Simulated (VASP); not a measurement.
```xyz
3
Lattice="4.1525 0.0000 0.0000 -2.0762 3.5961 0.0000 0.0000 0.0000 7.0325" Properties=species:S:1:pos:R:3 pbc="T T T"
Mg     0.0000     0.0000     0.0000
I      0.0000     2.3974     1.6462
I      2.0762     1.1987     5.3864
```

All values below come from PBE GGA, VASP's PBE PAW potentials (set 64) (plane waves; VASP). Settings: 420 eV cut-off, 10×10×6 Γ-centred mesh, Gaussian smearing of 0.010 eV, potentials Mg I.

Energy and stress use the plane-wave basis of the starting cell.

**Question.** The ions, cell shape and volume are relaxed. Predict the relaxed structure.

**Answer.** 
```xyz
3
Lattice="4.2035 0.0000 0.0000 -2.1017 3.6403 0.0000 0.0000 0.0000 7.8871" Properties=species:S:1:pos:R:3 pbc="T T T"
Mg     0.0000     0.0000     0.0000
I      0.0000     2.4269     1.6720
I      2.1017     1.2134     6.2151
```
Space group P-3m1 (164), at a tolerance of 0.03 Å.

**Question.** How do energy and volume change from the first to the last step?

**Answer.** The energy (σ→0) changes by -10.3 meV/atom and the volume by +14.9 %, in 15 ionic steps.

| step | E(σ→0) (eV) | max force (eV/Å) | pressure (GPa) | volume (Å³) |
|---|---|---|---|---|
| 1 | -7.7077 | 0.165 | 1.34 | 105.02 |
| 2 | -7.7262 | 0.090 | -0.03 | 109.52 |
| 3 | -7.7263 | 0.078 | 0.04 | 109.29 |
| 4 | -7.7270 | 0.075 | 0.03 | 109.51 |
| 5 | -7.7291 | 0.064 | 0.03 | 110.16 |
| 6 | -7.7324 | 0.044 | 0.03 | 111.45 |
| 7 | -7.7365 | 0.005 | 0.06 | 114.03 |
| 8 | -7.7375 | 0.079 | 0.20 | 119.19 |
| 9 | -7.7385 | 0.024 | -0.01 | 120.69 |
| 10 | -7.7385 | 0.015 | -0.04 | 120.94 |
| 11 | -7.7385 | 0.016 | -0.03 | 120.91 |
| 12 | -7.7386 | 0.012 | -0.02 | 120.81 |
| 13 | -7.7387 | 0.007 | 0.01 | 120.66 |
| 14 | -7.7387 | 0.006 | 0.01 | 120.64 |
| 15 | -7.7387 | 0.002 | -0.01 | 120.69 |

The structure comes from a computed database's MgI2 entry; how it stands against other phases isn't given here. This run relaxes it. MgI2 is layered, and PBE without a dispersion correction binds the layers too weakly, so the gap between them, and with it c and the volume, comes out too large. Symmetry was kept, so distortions that lower it aren't found. The run is one of a series of settings (EDIFF = 1E-09, EDIFFG = -0.005, ENCUT = 420, IBRION = 2, ISIF = 3, NSW = 50, KPOINTS 10×10×6 Γ-centred mesh against the base run), some of them coarse on purpose.
